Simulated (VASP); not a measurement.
# K2TeBr6 (P1) in VASP: single point with r2SCAN

Aim: the single point of K2TeBr6 with r2SCAN.

Program: VASP 6.6.1. These are calculated values, not measurements. Logs are shortened: lines on timing, memory, paths and dates and some standing lists are left out, and cuts for length are marked.

## (1) The structure

The typed cell holds 9 atoms: a = 7.883 Å, b = 7.762 Å, c = 7.752 Å, α = 59.24°, β = 59.80°, γ = 58.32°.

The cell was built by a generator and needn't be a form met in nature.

## (2) Single point, r2SCAN

POSCAR reads:

```
K2TeBr6
1.0
    0.0340425300      5.5097132900      5.6370946800
    5.4261589600      0.1218832300      5.5492539800
    5.4836208800      5.4793345100      0.0644213100
K Te Br
2 1 6
Direct
    0.2818120000      0.2438300000      0.2369270000
    0.7333870000      0.7906300000      0.7514060000
    0.0325960000      0.0134390000      0.9780070000
    0.7508350000      0.2845990000      0.2115300000
    0.2842890000      0.6880550000      0.2503360000
    0.2742310000      0.7918920000      0.7074610000
    0.6908950000      0.2442790000      0.7712440000
    0.2378470000      0.2577720000      0.7477020000
    0.7563630000      0.7666130000      0.2329840000
```

INCAR.step1 reads:

```
PREC = Accurate ; ENCUT = 520
ISMEAR = -5 ; SIGMA = 0.0594
LREAL = False ; LASPH = True
NELM = 100 ; NBANDS = 43
GGA = PE ; ALGO = Normal
EDIFF = 1E-4 ; LWAVE = True
LCHARG = False
```

INCAR.step2 reads:

```
PREC = Accurate ; ENCUT = 520
EDIFF = 1E-6 ; ISMEAR = 0
SIGMA = 0.0594 ; LREAL = False
LASPH = True ; NELM = 100
ALGO = Normal ; ISIF = 2
LWAVE = False ; LCHARG = False
METAGGA = R2SCAN ; LMIXTAU = True
LORBIT = 11 ; NBANDS = 43
ISTART = 1
```

KPOINTS reads:

```
Automatic mesh
0
Gamma
  3 3 3
  0.5 0 0
```

Potentials or basis: VASP PAW PBE potentials, release 64 (K_sv, Te, Br).

On the command line:

```sh
cat potpaw_PBE.64/K_sv/POTCAR potpaw_PBE.64/Te/POTCAR potpaw_PBE.64/Br/POTCAR > POTCAR
cp INCAR.step1 INCAR
mpirun -np 1 vasp_std > vasp.out
cp INCAR.step2 INCAR
mpirun -np 1 vasp_std > vasp.out
```

OUTCAR:

```text
PREC = Accurate
   ENCUT = 520
   EDIFF = 1E-6
   ISMEAR = 0
   LREAL = False
   LASPH = True
   NELM = 100
   ISIF = 2
   METAGGA = R2SCAN
   LORBIT = 11
   ISTART = 1

 ion  position               nearest neighbor table
   1  0.282  0.244  0.237-
   2  0.733  0.791  0.751-
   3  0.033  0.013  0.978-   8 2.50   6 2.69   4 2.75   5 2.88   9 2.91   7 3.06
   4  0.751  0.285  0.212-   3 2.75
   5  0.284  0.688  0.250-   3 2.88
   6  0.274  0.792  0.707-   3 2.69
   7  0.691  0.244  0.771-   3 3.06
   8  0.238  0.258  0.748-   3 2.50
   9  0.756  0.767  0.233-   3 2.91

  LATTYP: Found a triclinic cell.
 ALAT       =     7.7944541535
 B/A-ratio  =     0.9780133191
 C/A-ratio  =     0.9945851516
 COS(alpha) =     0.0006927752
 COS(beta)  =     0.4858616224
 COS(gamma) =     0.5055382526

  Lattice vectors:

 A1 = (  -5.4495783500,   0.0303787800,   5.5726733700)
 A2 = (  -5.3921164300,   5.3878300600,   0.0878407000)
 A3 = (  -5.4836208800,  -5.4793345100,  -0.0644213100)

Analysis of symmetry for initial positions (statically):
=====================================================================
 Subroutine PRICEL returns:
 Original cell was already a primitive cell.

 Routine SETGRP: Setting up the symmetry group for a
 triclinic supercell.

 Subroutine GETGRP returns: Found  1 space group operations
 (whereof  1 operations were pure point group operations)
 out of a pool of  2 trial point group operations.

The static configuration has the point symmetry C_1 .

Analysis of symmetry for dynamics (positions and initial velocities):
=====================================================================
 Subroutine PRICEL returns:
 Original cell was already a primitive cell.

 Routine SETGRP: Setting up the symmetry group for a
 triclinic supercell.

 Subroutine GETGRP returns: Found  1 space group operations
 (whereof  1 operations were pure point group operations)
 out of a pool of  2 trial point group operations.

The dynamic configuration has the point symmetry C_1 .

 Subroutine INISYM returns: Found  1 space group operations
 (whereof  1 operations are pure point group operations),
 and found     1 'primitive' translations

----------------------------------------------------------------------------------------

                                     Primitive cell

  volume of cell :     328.5328

  direct lattice vectors                    reciprocal lattice vectors
     0.034042530  5.509713290  5.637094680    -0.092527645  0.091559942  0.088464160
     5.426158960  0.121883230  5.549253980     0.092936182 -0.094083442  0.091396195
     5.483620880  5.479334510  0.064421310     0.090973354  0.092529150 -0.090987659

  length of vectors
     7.882571653  7.762233977  7.752248366     0.157386454  0.160754758  0.158482014

  position of ions in fractional coordinates (direct lattice)
     0.281812000  0.243830000  0.236927000
     0.733387000  0.790630000  0.751406000
     0.032596000  0.013439000  0.978007000
     0.750835000  0.284599000  0.211530000
     0.284289000  0.688055000  0.250336000
     0.274231000  0.791892000  0.707461000
     0.690895000  0.244279000  0.771244000
     0.237847000  0.257772000  0.747702000
     0.756363000  0.766613000  0.232984000

  ion indices of the primitive-cell ions
   primitive index   ion index
                 1           1
                 2           2
                 3           3
                 4           4
                 5           5
                 6           6
                 7           7
                 8           8
                 9           9

----------------------------------------------------------------------------------------

 KPOINTS: Automatic mesh

Automatic generation of k-mesh.
 Grid dimensions read from file:
 generate k-points for:    3    3    3

 Generating k-lattice:

  Cartesian coordinates                     Fractional coordinates (reciprocal lattice)
    -0.030842548  0.030519981  0.029488053     0.333333333  0.000000000 -0.000000000
     0.030978727 -0.031361147  0.030465398     0.000000000  0.333333333  0.000000000
     0.030324451  0.030843050 -0.030329220    -0.000000000  0.000000000  0.333333333

  Length of vectors
     0.052462151  0.053584919  0.052827338

  Shift w.r.t. Gamma in fractional coordinates (k-lattice)
     0.500000000  0.000000000  0.000000000

 Subroutine IBZKPT returns following result:
 ===========================================

 Found     14 irreducible k-points:

 Following reciprocal coordinates:
            Coordinates               Weight
  0.166667  0.000000 -0.000000      2.000000
  0.500000  0.000000 -0.000000      1.000000
  0.166667  0.333333 -0.000000      2.000000
  0.500000  0.333333 -0.000000      2.000000
 -0.166667  0.333333 -0.000000      2.000000
  0.166667  0.000000  0.333333      2.000000
  0.500000  0.000000  0.333333      2.000000
 -0.166667  0.000000  0.333333      2.000000
  0.166667  0.333333  0.333333      2.000000
  0.500000  0.333333  0.333333      2.000000
 -0.166667  0.333333  0.333333      2.000000
  0.166667 -0.333333  0.333333      2.000000
  0.500000 -0.333333  0.333333      2.000000
 -0.166667 -0.333333  0.333333      2.000000
   k-points           NKPTS =     14   k-points in BZ     NKDIM =     14   number of bands    NBANDS=     43
   number of dos      NEDOS =    301   number of ions     NIONS =      9
   total plane-waves  NPLWV = 216000
   dimension x,y,z NGX =    60 NGY =   60 NGZ =   60
   dimension x,y,z NGXF=   120 NGYF=  120 NGZF=  120
   ions per type =               2   1   6
   NGX,Y,Z   is equivalent  to a cutoff of  12.65, 12.85, 12.87 a.u.
   NGXF,Y,Z  is equivalent  to a cutoff of  25.31, 25.70, 25.73 a.u.
 SYSTEM =  unknown system
   PREC   = accura    normal or accurate (medium, high low for compatibility)
   ISTART =      1    job   : 0-new  1-cont  2-samecut
   ICHARG =      0    charge: 1-file 2-atom 10-const
   ISPIN  =      1    spin polarized calculation?
   LNONCOLLINEAR =      F non collinear calculations
   LSORBIT =      F    spin-orbit coupling
   LASPH  =      T    aspherical Exc in radial PAW
   ENCUT  =  520.0 eV  38.22 Ry    6.18 a.u.  14.66 14.43 14.41*2*pi/ulx,y,z
   NELM   =    100;   NELMIN=  2; NELMDL=  0     # of ELM steps
   EDIFF  = 0.1E-05   stopping-criterion for ELM
   LREAL  =      F    real-space projection
   EDIFFG = 0.1E-04   stopping-criterion for IOM
   NSW    =      0    number of steps for IOM
   IBRION =     -1    ionic relax: 0-MD 1-quasi-New 2-CG
   NFREE  =      0    steps in history (QN), initial steepest desc. (CG)
   ISIF   =      2    stress and relaxation
   ISYM   =      2    0-nonsym 1-usesym 2-fastsym
   POTIM  = 0.5000    time-step for ionic-motion
   TEBEG  =    0.0;   TEEND  =   0.0 temperature during run
   PSTRESS=    0.0 pullay stress
   NELECT =      66.0000    total number of electrons
   NUPDOWN=      -1.0000    fix difference up-down
   EMIN   =  10.00;   EMAX   =-10.00  energy-range for DOS
   EFERMI =   0.00;   METHOD = LEGACY
   ISMEAR =     0;   SIGMA  =   0.06  broadening in eV -4-tet -1-fermi 0-gaus
   EFERMI_NEDOS =   21; number of points for ismear=-14 and -15
   IALGO  =     38    algorithm
   IMIX   =      4    mixing-type and parameters
     AMIX     =   0.40;   BMIX     =  1.00
     AMIX_MAG =   1.60;   BMIX_MAG =  1.00
  volume/ion in A,a.u.               =      36.50       246.34
  Fermi-wavevector in a.u.,A,eV,Ry     =   0.958804  1.811877 12.507909  0.919305
  Thomas-Fermi vector in A             =   2.087944
   LORBIT       =     11    0 simple, 1 ext, 2 COOP (PROOUT), +10 PAW based schemes
   METAGGA = R2SCAN    functional components
   LHFCALC =     F    Hartree Fock is set to
   AEXX    =    0.0000 exact exchange contribution
   IVDW    =     0    specifies the selected vdW correction
   LEPSILON=     F    determine dielectric tensor
   LRPA    =     F    only Hartree local field effects (RPA)
 non-spin polarized calculation
 Gauss-broadening in eV      SIGMA  =   0.06
  energy-cutoff  :      520.00
  volume of cell :      328.53
 maximum number of plane-waves:      8859
 NGX is ok and might be reduce to    60
   NGX = 29   NGY = 29   NGZ = 29

 number of electron      65.9999998 magnetization

 Free energy of the ion-electron system (eV)
  ---------------------------------------------------
  ext. energy  EPLUGINS =         0.00000000
  ---------------------------------------------------
  free energy    TOTEN  =      -126.48359845 eV

  energy without entropy =     -126.48359845  energy(sigma->0) =     -126.48359845

 E-fermi :  -0.1598     XC(G=0):  -7.9103

 val. band max:       -0.4934234596   @ k =   0.1667   0.0000  -0.0000
 cond. band min:       1.1163009100   @ k =   0.1667   0.0000  -0.0000
 fundamental gap:      1.6097243696
 Fermi energy:        -0.1598442299

 k-point     1 :       0.1667    0.0000   -0.0000
  band No.  band energies     occupation
      1     -30.8473      2.00000
      2     -30.7522      2.00000
      3     -16.1730      2.00000
      4     -14.9175      2.00000
      5     -14.6735      2.00000
      6     -14.4293      2.00000
[... 35 lines left out ...]
     42       6.7286      0.00000
     43       6.9285      0.00000
[... 557 lines left out ...]
      3     -16.1390      2.00000
      4     -14.9568      2.00000
      5     -14.7101      2.00000
      6     -14.4161      2.00000
[... 35 lines left out ...]
     42       7.2481      0.00000
     43       7.3218      0.00000

------------------------ aborting loop because EDIFF is reached ----------------------------------------

  FORCE on cell =-STRESS in cart. coord.  units (eV):
  Direction    XX          YY          ZZ          XY          YZ          ZX
  --------------------------------------------------------------------------------------
  -------------------------------------------------------------------------------------
  Total       -0.8381833     -4.6378696      0.8960654      0.2543465     -1.0659852      0.3349093
  in kB       -4.0876231    -22.6178009      4.3699006      1.2403880     -5.1985596      1.6332738
  external PRESSURE =      -7.4451745 kB  Pullay stress =       0.0000000 kB

 VOLUME and BASIS-vectors are now :
 -----------------------------------------------------------------------------
  energy-cutoff  :      520.00
  volume of cell :      328.53
      direct lattice vectors                 reciprocal lattice vectors
     0.034042530  5.509713290  5.637094680    -0.092527645  0.091559942  0.088464160
     5.426158960  0.121883230  5.549253980     0.092936182 -0.094083442  0.091396195
     5.483620880  5.479334510  0.064421310     0.090973354  0.092529150 -0.090987659

 POSITION                                       TOTAL-FORCE (eV/Angst)
 -----------------------------------------------------------------------------------
      2.63187      2.88062      2.95694        -0.017917      0.012778      0.056086
      8.43548      8.25432      8.56999        -0.010680      0.051517     -0.014453
      5.43705      5.54006      0.32133         0.234065     -0.497780     -2.598010
      2.72979      5.33062      5.82547        -0.367223      0.389905      0.066807
      5.11592      3.02189      5.43688         0.311668     -0.972349      0.333007
      8.18572      5.48387      5.98585         0.018018     -0.036313     -0.039877
      5.57823      8.06231      5.29989        -0.149360      0.768007      0.502187
      5.50692      5.43880      2.81938         0.082996     -0.002648      1.262302
      5.46311      5.53738      8.53283        -0.101566      0.286884      0.431951
 -----------------------------------------------------------------------------------
    total drift:                               -0.000365     -0.000295     -0.000348

  FREE ENERGIE OF THE ION-ELECTRON SYSTEM (eV)
  ---------------------------------------------------
  free  energy   TOTEN  =      -126.4835984477 eV

  energy  without entropy=     -126.4835984477  energy(sigma->0) =     -126.48359845

 total charge

# of ion       s       p       d       tot
------------------------------------------
    1        1.952   5.669   0.011   7.631
    2        1.951   5.668   0.009   7.628
    3        1.541   1.394   0.124   3.059
    4        1.616   3.240   0.012   4.868
    5        1.617   3.218   0.009   4.845
    6        1.617   3.242   0.014   4.873
    7        1.611   3.237   0.006   4.854
    8        1.622   3.254   0.023   4.900
    9        1.610   3.254   0.007   4.870
--------------------------------------------------
tot         15.138  32.177   0.215  47.530
```

Wall time 11 min (1 thread of AMD EPYC 9R45 (Zen 5), shared host); peak memory 0.61 GiB.

Results:

* Free energy: -126.4836 eV
* Pressure: -0.7 GPa
* Largest force: 2.656 eV/Å
* Band gap on the k mesh: 1.61 eV, direct
* Valence electrons inside the program's atomic spheres: K 7.63; Te 3.06; Br 4.87, 4.84, 4.85, 4.90

Forces on the atoms (eV/Å):
```
K   -0.018  0.013  0.056
K   -0.011  0.052 -0.014
Te   0.234 -0.498 -2.598
Br  -0.367  0.390  0.067
Br   0.312 -0.972  0.333
Br   0.018 -0.036 -0.040
Br  -0.149  0.768  0.502
Br   0.083 -0.003  1.262
Br  -0.102  0.287  0.432
```

Caveat: the PAW data sets were made with another functional, which shifts forces and pressure a little; spin-orbit coupling is left out, which moves the levels of the heavy elements. r2SCAN opens gaps a little over a GGA but as a rule still falls short of measured ones.
